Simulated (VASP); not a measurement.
# CS₂: self-consistent run

CS₂, molecule in box, 3 atoms in the cell. PBE; PAW potentials S, C (PBE set).

What the run is for: forces.

## Input

INCAR:
```
GGA = PE ; ISMEAR = 0
SIGMA = 0.03 ; LWAVE = False
LCHARG = False ; ISIF = 0
PREC = Accurate ; LASPH = True
LREAL = False ; ALGO = Normal
EDIFF = 1E-6 ; NELM = 120
GGA_COMPAT = False ; ENCUT = 720
EFERMI = MIDGAP ; NELMDL = -8
NBANDS = 9
```

KPOINTS:
```
k-points
0
Gamma
  1 1 1
```

POSCAR:
```
CS2
1.0
   12.0000000000      0.0000000000      0.0000000000
    0.0000000000     10.0000000000      0.0000000000
    0.0000000000      0.0000000000     11.0000000000
S C
2 1
Direct
    0.6141666700      0.4865000000      0.5693727300
    0.3880000000      0.5177000000      0.4368090900
    0.5010833300      0.5021000000      0.5103636400
```

Commands:
```
cat potpaw_PBE.64/S/POTCAR potpaw_PBE.64/C/POTCAR > POTCAR
mpirun -np 1 vasp_gam > vasp.out
```

## Result

- Gap on the mesh (eV): 3.926
- Fermi level (eV): -4.446

Levels at the zone centre (eV from the valence top there):

| 1 | 2 | 3 |
|---|---|---|
| -0.003 | 0.000 | 3.926 |

The largest force is 3.487 eV/A.

VASP 6.6.1 took 97 s on 1 core (Intel Xeon Platinum 8488C (Sapphire Rapids)), a shared host.
